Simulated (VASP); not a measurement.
Collinear spin orders of MnSi (space group P2_13), each at the geometry relaxed in the ferromagnetic state (one order's cell is shown).

Consider the following.

```
MnSi
1.0
    4.47875     0.00000     0.00000
    0.00000     4.47875     0.00000
    0.00000     0.00000     4.47875
Mn Si
4 4
Direct
  0.36326   0.13674   0.86326
  0.13674   0.86326   0.36326
  0.86326   0.36326   0.13674
  0.63674   0.63674   0.63674
  0.65415   0.84585   0.15415
  0.84585   0.15415   0.65415
  0.15415   0.65415   0.84585
  0.34585   0.34585   0.34585
```

Calculation: r2SCAN meta-GGA, VASP's PBE PAW potentials (set 64) (plane waves; VASP). Run with 400 eV cut-off, 8×8×8 Γ-centred mesh, Gaussian smearing of 0.050 eV, potentials Mn_pv Si.

The run has a spin-polarised start.

Problem. Which of these orders lies lowest, and by how much: moments of sites 2,4 reversed; moments of sites 2,3 reversed; ferromagnetic?

Solution. The order «ferromagnetic» lies lowest, by 57.7 meV/atom.
| order | energy over the lowest (meV/atom) | largest site moment (μB) |
|---|---|---|
| moments of sites 2,4 reversed | 57.7 | 1.48 |
| moments of sites 2,3 reversed | 57.7 | 1.48 |
| ferromagnetic | 0.0 | 1.13 |

The structure comes from a computed database's MnSi entry (P2_13); how it stands against other phases isn't given here. It was relaxed first.
